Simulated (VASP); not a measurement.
Input for VASP

POSCAR:
```
GaN
1
    0.0000000000     2.2600000000     2.2600000000
    2.2600000000     0.0000000000     2.2600000000
    2.2600000000     2.2600000000     0.0000000000
Ga N
1 1
Direct
  0.0000000000   0.0000000000   0.0000000000
  0.2500000000   0.2500000000   0.2500000000
```

### INCAR
```
SYSTEM = GaN
PREC = Accurate
ENCUT = 520
EDIFF = 1E-6
NELM = 100
ALGO = Normal
LREAL = .FALSE.
LASPH = .TRUE.
ISMEAR = 0
SIGMA = 0.05
LMAXMIX = 4
LWAVE = .FALSE.
LCHARG = .FALSE.
ISIF = 2
METAGGA = R2SCAN
LEPSILON = .TRUE.
```

### KPOINTS
```
Automatic mesh
0
Gamma
8 8 8
0 0 0
```

POTCAR, in this order: Ga_d N (PBE.64 set). Program: vasp_std.

The run stops with an error.

From the input, find the fault in this run and mend it.

The cause: LEPSILON was set with a meta-GGA. VASP stops with an error: You have switched on METAGGA and linear-response routines. This combination is currently not supported. If you have selected LEPSILON=.TRUE., you can try using LCALCEPS=.TRUE. instead. In all other cases, VASP will stop. SOOO sorry... ----> I REFUSE TO CONTINUE WITH THIS SICK JOB ... BYE!!! <---- To mend it, use a GGA with LEPSILON, or finite fields (LCALCEPS) with the meta-GGA. The plain static run on this cell (PBE GGA, plane waves, VASP's PBE PAW potentials (set 64)) converges, and its OSZICAR ends with
```
   1 F= -.12148130E+02 E0= -.12148130E+02  d E =-.300207E-11
```

The compound is GaN in the zinc blende structure, a metastable form; wurtzite is the usual one. The cell was not relaxed at this level.
